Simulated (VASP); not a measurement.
CsAu (space group Pm-3m): the band gap from VASP (plane waves, PAW) at several levels of theory. Gaps are without spin-orbit coupling. Each level names its cell: its own relaxed one, PBE's, or the starting one. A gap is the smallest over the k-mesh and a band path; hybrids may have named points in place of the path, and GW has the mesh alone.

```csv
level,band gap (eV)
PBEsol (own cell),0.77
r2SCAN (own cell),1.31
HSE06 (PBE cell),1.27
```

The cell of the PBEsol (own cell) run:

```
CELL_PARAMETERS angstrom
      4.17101     0.00000     0.00000
      0.00000     4.17101     0.00000
      0.00000     0.00000     4.17101
ATOMIC_POSITIONS crystal
  Cs 0.00000 0.00000 0.00000
  Au 0.50000 0.50000 0.50000
```

Only levels that ran to the end are used. Left out are those held back, those with too coarse a band path, GW runs whose mesh misses a band edge, hybrids' fits of cells that aren't cubic and levels without matching references; a question may draw on a part of the rest.

The structure comes from a computed database's CsAu entry (Pm-3m); how it stands against other phases isn't given here.
